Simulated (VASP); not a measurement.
# MnBr2 (P-3m1) in VASP: single point with PBEsol+D3(BJ)+U

Aim: the single point of MnBr2 with PBEsol+D3(BJ)+U.

Program: VASP 6.6.1. These are calculated values, not measurements. Logs are shortened: lines on timing, memory, paths and dates and some standing lists are left out, and cuts for length are marked.

### 1 The cell of the first run

The structure is trigonal, space group P-3m1 (No. 164). The conventional cell has a = 3.807 Å, b = 3.807 Å, c = 6.021 Å, α = 90.00°, β = 90.00°, γ = 120.00°. Within 3.5 Å of Mn (site symmetry -3m) lie 6 Br at 2.67 Å. Within 3.5 Å of Br (site symmetry 3m) lie 3 Mn at 2.67 Å.

### 2 Single point, PBEsol+D3(BJ)+U, collinear spin, ferromagnetic start

INCAR

```
SYSTEM = MnBr2
ALGO = Normal ; EDIFF = 1E-6
ENCUT = 520 ; GGA = PS
ISIF = 2 ; ISMEAR = -1
ISPIN = 2 ; IVDW = 12
LASPH = .TRUE. ; LCHARG = .FALSE.
LDAU = .TRUE. ; LDAUJ = 0 0
LDAUL = 2 -1 ; LDAUPRINT = 1
LDAUTYPE = 2 ; LDAUU = 4 0
LMAXMIX = 4 ; LORBIT = 11
LREAL = .FALSE. ; LWAVE = .FALSE.
MAGMOM = 4.5 0 0 ; NBANDS = 24
NELM = 150 ; PREC = Accurate
SIGMA = 0.05
```

KPOINTS

```
k-points
0
G
  8 8 4
  0 0 0
```

POSCAR

```
MnBr2
1.0
    3.8074665733      0.0000273462     -0.0000003470
   -1.9037587338      3.2973501223      0.0000000000
   -0.0000005726     -0.0000003306      6.0213413938
Mn Br
1 2
Direct
    0.0000000000      0.0000000000      0.0000000000
    0.3333336609      0.6666668304      0.2520488159
    0.6666663391      0.3333331696      0.7479511841
```

Potentials or basis: VASP PAW PBE potentials, release 64 (Mn_pv, Br).

Run with:

```bash
$ cat potpaw_PBE.64/Mn_pv/POTCAR potpaw_PBE.64/Br/POTCAR > POTCAR
$ mpirun -np 1 vasp_std > vasp.out
```

OUTCAR:

```text
SYSTEM = MnBr2
   EDIFF = 1E-6
   ENCUT = 520
   GGA = PS
   ISIF = 2
   ISMEAR = -1
   ISPIN = 2
   IVDW = 12
   LASPH = .TRUE.
   LORBIT = 11
   LREAL = .FALSE.
   NELM = 150
   PREC = Accurate
 IVDW          = 12

 ion  position               nearest neighbor table
   1  0.000  0.000  0.000-   3 2.67   2 2.67   3 2.67   2 2.67   2 2.67   3 2.67
   2  0.333  0.667  0.252-   1 2.67   1 2.67   1 2.67
   3  0.667  0.333  0.748-   1 2.67   1 2.67   1 2.67

  LATTYP: Found a hexagonal cell.
 ALAT       =     3.8074665734
 C/A-ratio  =     1.5814561409

  Lattice vectors:

 A1 = (   3.8074665733,   0.0000273462,  -0.0000003470)
 A2 = (  -1.9037587338,   3.2973501223,   0.0000000000)
 A3 = (  -0.0000005726,  -0.0000003306,   6.0213413938)

Analysis of symmetry for initial positions (statically):
=====================================================================
 Subroutine PRICEL returns:
 Original cell was already a primitive cell.

 Routine SETGRP: Setting up the symmetry group for a
 hexagonal supercell.

 Subroutine GETGRP returns: Found 12 space group operations
 (whereof 12 operations were pure point group operations)
 out of a pool of 24 trial point group operations.

The static configuration has the point symmetry D_3d.

Analysis of symmetry for dynamics (positions and initial velocities):
=====================================================================
 Subroutine PRICEL returns:
 Original cell was already a primitive cell.

 Routine SETGRP: Setting up the symmetry group for a
 hexagonal supercell.

 Subroutine GETGRP returns: Found 12 space group operations
 (whereof 12 operations were pure point group operations)
 out of a pool of 24 trial point group operations.

The dynamic configuration has the point symmetry D_3d.

Analysis of structural, dynamic, and magnetic symmetry:
=====================================================================
 Subroutine PRICEL returns:
 Original cell was already a primitive cell.

 Routine SETGRP: Setting up the symmetry group for a
 hexagonal supercell.

 Subroutine GETGRP returns: Found 12 space group operations
 (whereof 12 operations were pure point group operations)
 out of a pool of 24 trial point group operations.

The overall configuration has the point symmetry D_3d.

 Subroutine INISYM returns: Found 12 space group operations
 (whereof 12 operations are pure point group operations),
 and found     1 'primitive' translations

----------------------------------------------------------------------------------------

                                     Primitive cell

  volume of cell :      75.5955

  direct lattice vectors                    reciprocal lattice vectors
     3.807466573  0.000027346 -0.000000347     0.262640744  0.151638313  0.000000033
    -1.903758734  3.297350122  0.000000000    -0.000002178  0.303272572  0.000000017
    -0.000000573 -0.000000331  6.021341394     0.000000015  0.000000009  0.166075951

  length of vectors
     3.807466573  3.807468338  6.021341394     0.303272713  0.303272572  0.166075951

  position of ions in fractional coordinates (direct lattice)
     0.000000000  0.000000000  0.000000000
     0.333333661  0.666666830  0.252048816
     0.666666339  0.333333170  0.747951184

  ion indices of the primitive-cell ions
   primitive index   ion index
                 1           1
                 2           2
                 3           3

----------------------------------------------------------------------------------------

 KPOINTS: k-points

[... 70 lines left out ...]
   NSW    =      0    number of steps for IOM
   IBRION =     -1    ionic relax: 0-MD 1-quasi-New 2-CG
   NFREE  =      0    steps in history (QN), initial steepest desc. (CG)
   ISIF   =      2    stress and relaxation
   ISYM   =      2    0-nonsym 1-usesym 2-fastsym
   POTIM  = 0.5000    time-step for ionic-motion
   TEBEG  =    0.0;   TEEND  =   0.0 temperature during run
   PSTRESS=    0.0 pullay stress
   NELECT =      27.0000    total number of electrons
   NUPDOWN=      -1.0000    fix difference up-down
   EMIN   =  10.00;   EMAX   =-10.00  energy-range for DOS
   EFERMI =   0.00;   METHOD = LEGACY
   ISMEAR =    -1;   SIGMA  =   0.05  broadening in eV -4-tet -1-fermi 0-gaus
   EFERMI_NEDOS =   21; number of points for ismear=-14 and -15
   IALGO  =     38    algorithm
   IMIX   =      4    mixing-type and parameters
     AMIX     =   0.40;   BMIX     =  1.00
     AMIX_MAG =   1.60;   BMIX_MAG =  1.00
  volume/ion in A,a.u.               =      25.20       170.05
  Fermi-wavevector in a.u.,A,eV,Ry     =   1.161531  2.194975 18.356348  1.349153
  Thomas-Fermi vector in A             =   2.298102
   LORBIT       =     11    0 simple, 1 ext, 2 COOP (PROOUT), +10 PAW based schemes
 LDA+U is selected, type is set to LDAUTYPE =  2
   angular momentum for each species LDAUL =     2   -1
   U (eV)           for each species LDAUU =   4.0  0.0
   J (eV)           for each species LDAUJ =   0.0  0.0
   GGA     = PS    functional components
   LHFCALC =     F    Hartree Fock is set to
   AEXX    =    0.0000 exact exchange contribution
   IVDW    =    12    specifies the selected vdW correction
   LEPSILON=     F    determine dielectric tensor
   LRPA    =     F    only Hartree local field effects (RPA)
 spin polarized calculation
  energy-cutoff  :      520.00
  volume of cell :       75.60
 maximum number of plane-waves:      2050
   NGX = 15   NGY = 15   NGZ = 23

atom =   1  type =  1  l = 2

 onsite density matrix

spin component  1

  0.9426 -0.0000  0.0000 -0.0129  0.0000
 -0.0000  0.9517 -0.0000 -0.0000 -0.0129
  0.0000 -0.0000  0.9345 -0.0000  0.0000
 -0.0129 -0.0000 -0.0000  0.9517  0.0000
  0.0000 -0.0129  0.0000  0.0000  0.9426

spin component  2

  0.0352 -0.0000  0.0000 -0.0302  0.0000
 -0.0000  0.0537 -0.0000 -0.0000 -0.0302
  0.0000 -0.0000  0.0127 -0.0000  0.0000
 -0.0302 -0.0000 -0.0000  0.0537  0.0000
  0.0000 -0.0302  0.0000  0.0000  0.0352

 occupancies and eigenvectors

  o =  0.0127  v =  0.0000  0.0000  0.0000  0.0000  0.0000 -0.0000 -0.0000  1.0000 -0.0000 -0.0000      0.0000  0.0000  0.0000  0.0000  0.0000  0.0000  0.0000  0.0000  0.0000  0.0000
  o =  0.0129  v =  0.0000  0.0000  0.0000  0.0000  0.0000  0.6962  0.2974  0.0000  0.5151  0.4019      0.0000  0.0000  0.0000  0.0000  0.0000  0.0000  0.0000  0.0000  0.0000  0.0000
  o =  0.0129  v =  0.0000  0.0000  0.0000  0.0000  0.0000  0.4019 -0.5151 -0.0000  0.2974 -0.6962      0.0000  0.0000  0.0000  0.0000  0.0000  0.0000  0.0000  0.0000  0.0000  0.0000
  o =  0.0760  v =  0.0000  0.0000  0.0000  0.0000  0.0000 -0.5152  0.4019 -0.0000  0.6962 -0.2974      0.0000  0.0000  0.0000  0.0000  0.0000  0.0000  0.0000  0.0000  0.0000  0.0000
  o =  0.0760  v =  0.0000  0.0000  0.0000  0.0000  0.0000  0.2974  0.6962 -0.0000 -0.4019 -0.5152      0.0000  0.0000  0.0000  0.0000  0.0000  0.0000  0.0000  0.0000  0.0000  0.0000
  o =  0.9334  v = -0.7070 -0.2888  0.0004 -0.5001 -0.4082  0.0000  0.0000  0.0000  0.0000  0.0000      0.0000  0.0000  0.0000  0.0000  0.0000  0.0000  0.0000  0.0000  0.0000  0.0000
  o =  0.9334  v = -0.4082  0.5001 -0.0000 -0.2888  0.7070  0.0000  0.0000  0.0000  0.0000  0.0000      0.0000  0.0000  0.0000  0.0000  0.0000  0.0000  0.0000  0.0000  0.0000  0.0000
  o =  0.9345  v =  0.0003  0.0001  1.0000  0.0002  0.0002  0.0000  0.0000  0.0000  0.0000  0.0000      0.0000  0.0000  0.0000  0.0000  0.0000  0.0000  0.0000  0.0000  0.0000  0.0000
  o =  0.9609  v = -0.5002  0.4082 -0.0000  0.7070 -0.2887  0.0000  0.0000  0.0000  0.0000  0.0000      0.0000  0.0000  0.0000  0.0000  0.0000  0.0000  0.0000  0.0000  0.0000  0.0000
  o =  0.9609  v =  0.2887  0.7070 -0.0000 -0.4082 -0.5001  0.0000  0.0000  0.0000  0.0000  0.0000      0.0000  0.0000  0.0000  0.0000  0.0000  0.0000  0.0000  0.0000  0.0000  0.0000

 number of electron      27.0000030 magnetization       5.0000816

 Free energy of the ion-electron system (eV)
  ---------------------------------------------------
  ext. energy  EPLUGINS =         0.00000000
  ---------------------------------------------------
  free energy    TOTEN  =       -14.46600551 eV

  energy without entropy =      -14.46600551  energy(sigma->0) =      -14.46600551

 E-fermi :   3.0559     XC(G=0):  -9.3036

 val. band max:        1.9686125006   @ k =  -0.0000   0.0000   0.5000
 cond. band min:       4.9789876009   @ k =   0.5000   0.0000   0.0000
 fundamental gap:      3.0103751003
 Fermi energy:         3.0559118722

 spin component 1

 k-point     1 :       0.0000    0.0000    0.0000
  band No.  band energies     occupation
      1     -47.5069      1.00000
      2     -47.5051      1.00000
      3     -47.5051      1.00000
      4     -12.8393      1.00000
      5     -12.0213      1.00000
      6      -3.1392      1.00000
[... 1289 lines left out ...]
     23      12.8706      0.00000
     24      14.6494      0.00000

 [... further k-points ...]

------------------------ aborting loop because EDIFF is reached ----------------------------------------

 Edisp (eV)   -0.78818

 E8    (eV) :    -0.5017

  FORCE on cell =-STRESS in cart. coord.  units (eV):
  Direction    XX          YY          ZZ          XY          YZ          ZX
  --------------------------------------------------------------------------------------
  -------------------------------------------------------------------------------------
  Total      -0.14165    -0.14165    -0.06100     0.00000     0.00000     0.00000
  in kB      -3.00222    -3.00222    -1.29275     0.00000     0.00000     0.00000
  external pressure =       -2.43 kB  Pullay stress =        0.00 kB

 VOLUME and BASIS-vectors are now :
 -----------------------------------------------------------------------------
  energy-cutoff  :      520.00
  volume of cell :       75.60
      direct lattice vectors                 reciprocal lattice vectors
     3.807466573  0.000027346 -0.000000347     0.262640744  0.151638313  0.000000033
    -1.903758734  3.297350122  0.000000000    -0.000002178  0.303272572  0.000000017
    -0.000000573 -0.000000331  6.021341394     0.000000015  0.000000009  0.166075951

 POSITION                                       TOTAL-FORCE (eV/Angst)
 -----------------------------------------------------------------------------------
      0.00000      0.00000      0.00000         0.000000     -0.000000     -0.000000
     -0.00002      2.19824      1.51767         0.000000      0.000000     -0.018898
      1.90372      1.09913      4.50367        -0.000000     -0.000000      0.018898
 -----------------------------------------------------------------------------------
    total drift:                                0.000000      0.000000     -0.000000

  FREE ENERGIE OF THE ION-ELECTRON SYSTEM (eV)
  ---------------------------------------------------
  free  energy   TOTEN  =       -15.2541901390 eV

  energy  without entropy=      -15.2541901390  energy(sigma->0) =      -15.25419014

 total charge

# of ion       s       p       d       tot
------------------------------------------
    1        0.213   6.164   4.897  11.273
    2        1.605   3.250   0.019   4.875
    3        1.605   3.250   0.019   4.875
--------------------------------------------------
tot          3.423  12.665   4.934  21.022

 magnetization (x)

# of ion       s       p       d       tot
------------------------------------------
    1        0.035   0.029   4.523   4.587
    2        0.007   0.046   0.005   0.057
    3        0.007   0.046   0.005   0.057
--------------------------------------------------
tot          0.048   0.120   4.534   4.702
```

Run time: 3.9 min. Hardware: 1 thread of AMD EPYC 7R43 (Zen 3), shared host; peak memory 0.24 GiB.

What came out:

```
Free energy                                           : -15.2542 eV
Pressure                                              : -0.2 GPa
Largest force                                         : 0.019 eV/Å
Band gap on the k mesh                                : 3.01 eV (least direct gap 3.11 eV)
Net moment                                            : 5.00 μB per cell
Site moments                                          : Mn +4.59; Br +0.06 μB
Valence electrons inside the program's atomic spheres : Mn 11.27; Br 4.88
Dispersion energy per atom                            : -0.263 eV
```

Forces in eV/Å, atoms in the order of the input:
```
Mn   0.000  0.000  0.000
Br   0.000  0.000 -0.019
Br   0.000  0.000  0.019
```

Stress tensor (GPa, compression positive):
```
-0.30  0.00  0.00
 0.00 -0.30  0.00
 0.00  0.00 -0.13
```

Eigenvalues of the final occupation matrices:
```tsv
site	spin	trace	eigenvalues
site 1 d	1	4.72	0.93 0.93 0.93 0.96 0.96
site 1 d	2	0.19	0.01 0.01 0.01 0.08 0.08
```

Caveat: the PAW data sets were made with another functional, which shifts forces and pressure a little. A k mesh can miss the band edges.
